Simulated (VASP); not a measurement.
A convergence study with VASP on P (atoms displaced from the space group 64 structure): a few settings are varied, all else stays as given below, so the limit is that of these other settings. The cell's lengths are 1 % over those of the tabulated start and one atom is moved, so it is off equilibrium.

```xyz
4
Lattice="1.6716 -5.2924 0.0000 1.6716 5.2924 0.0000 0.0000 0.0000 4.4238" Properties=species:S:1:pos:R:3 pbc="T T T"
P      1.6716     4.2159     4.0672
P      1.6716     1.0765     1.8553
P      1.6715    -1.0765     2.5685
P      1.7322    -4.2159     0.3566
```

Computed with PBE GGA, VASP's PBE PAW potentials (set 64) (plane waves; VASP). The last row used: ADDGRID = .TRUE., 500 eV cut-off, 8×8×6 Γ-centred mesh, Gaussian smearing of 0.050 eV, potentials P.

Gaps are read on the run's mesh, which can miss a band edge.

```json
[
 {"setting": "ADDGRID = unset, ENCUT = 200, PREC = Low", "E (eV/atom)": "-5.3220", "pressure (GPa)": "-1.95", "largest force (eV/Å)": "0.616", "gap on the mesh (eV)": "0.209", "plane waves": "524"},
 {"setting": "ADDGRID = unset, ENCUT = 200, PREC = Normal", "E (eV/atom)": "-5.3217", "pressure (GPa)": "-1.96", "largest force (eV/Å)": "0.617", "gap on the mesh (eV)": "0.209", "plane waves": "524"},
 {"setting": "ADDGRID = .TRUE., ENCUT = 200, PREC = Normal", "E (eV/atom)": "-5.3217", "pressure (GPa)": "-1.95", "largest force (eV/Å)": "0.617", "gap on the mesh (eV)": "0.209", "plane waves": "524"},
 {"setting": "ADDGRID = .TRUE., ENCUT = 200, PREC = Accurate", "E (eV/atom)": "?", "pressure (GPa)": "-1.95", "largest force (eV/Å)": "0.617", "gap on the mesh (eV)": "0.209", "plane waves": "524"},
 {"setting": "ADDGRID = unset, ENCUT = 300, PREC = Low", "E (eV/atom)": "?", "pressure (GPa)": "-0.52", "largest force (eV/Å)": "?", "gap on the mesh (eV)": "0.204", "plane waves": "945"},
 {"setting": "ADDGRID = unset, ENCUT = 300, PREC = Normal", "E (eV/atom)": "-5.3602", "pressure (GPa)": "-0.52", "largest force (eV/Å)": "0.635", "gap on the mesh (eV)": "0.204", "plane waves": "945"},
 {"setting": "ADDGRID = .TRUE., ENCUT = 300, PREC = Normal", "E (eV/atom)": "-5.3602", "pressure (GPa)": "-0.52", "largest force (eV/Å)": "0.635", "gap on the mesh (eV)": "0.204", "plane waves": "945"},
 {"setting": "ADDGRID = .TRUE., ENCUT = 300, PREC = Accurate", "E (eV/atom)": "-5.3602", "pressure (GPa)": "-0.52", "largest force (eV/Å)": "0.635", "gap on the mesh (eV)": "0.204", "plane waves": "945"},
 {"setting": "ADDGRID = unset, ENCUT = 400, PREC = Low", "E (eV/atom)": "-5.3639", "pressure (GPa)": "-0.32", "largest force (eV/Å)": "0.637", "gap on the mesh (eV)": "0.203", "plane waves": "1454"},
 {"setting": "ADDGRID = unset, ENCUT = 400, PREC = Normal", "E (eV/atom)": "-5.3639", "pressure (GPa)": "-0.32", "largest force (eV/Å)": "0.637", "gap on the mesh (eV)": "0.203", "plane waves": "1454"},
 {"setting": "ADDGRID = .TRUE., ENCUT = 400, PREC = Normal", "E (eV/atom)": "-5.3639", "pressure (GPa)": "-0.32", "largest force (eV/Å)": "0.637", "gap on the mesh (eV)": "0.203", "plane waves": "1454"},
 {"setting": "ADDGRID = .TRUE., ENCUT = 400, PREC = Accurate", "E (eV/atom)": "-5.3639", "pressure (GPa)": "-0.32", "largest force (eV/Å)": "0.637", "gap on the mesh (eV)": "0.203", "plane waves": "1454"},
 {"setting": "ADDGRID = unset, ENCUT = 500, PREC = Low", "E (eV/atom)": "-5.3638", "pressure (GPa)": "-0.36", "largest force (eV/Å)": "0.637", "gap on the mesh (eV)": "0.203", "plane waves": "2008"},
 {"setting": "ADDGRID = unset, ENCUT = 500, PREC = Normal", "E (eV/atom)": "-5.3640", "pressure (GPa)": "-0.35", "largest force (eV/Å)": "0.637", "gap on the mesh (eV)": "0.203", "plane waves": "2008"},
 {"setting": "ADDGRID = .TRUE., ENCUT = 500, PREC = Normal", "E (eV/atom)": "-5.3640", "pressure (GPa)": "-0.35", "largest force (eV/Å)": "0.637", "gap on the mesh (eV)": "0.203", "plane waves": "2008"},
 {"setting": "ADDGRID = .TRUE., ENCUT = 500, PREC = Accurate", "E (eV/atom)": "-5.3640", "pressure (GPa)": "-0.35", "largest force (eV/Å)": "0.637", "gap on the mesh (eV)": "0.203", "plane waves": "2008"}
]
```

Task: Some entries are withheld; supply them.

Result: 
- ADDGRID = unset, ENCUT = 300, PREC = Low, E (eV/atom): -5.3605
- ADDGRID = unset, ENCUT = 300, PREC = Low, largest force (eV/Å): 0.634
- ADDGRID = .TRUE., ENCUT = 200, PREC = Accurate, E (eV/atom): -5.3215

Left out are rungs that failed or repeat a setting and relaxations that didn't move; long series are thinned to 24 rows.

The compound is P in the black structure. The cell was not relaxed at this level, it is distorted from the ideal structure.
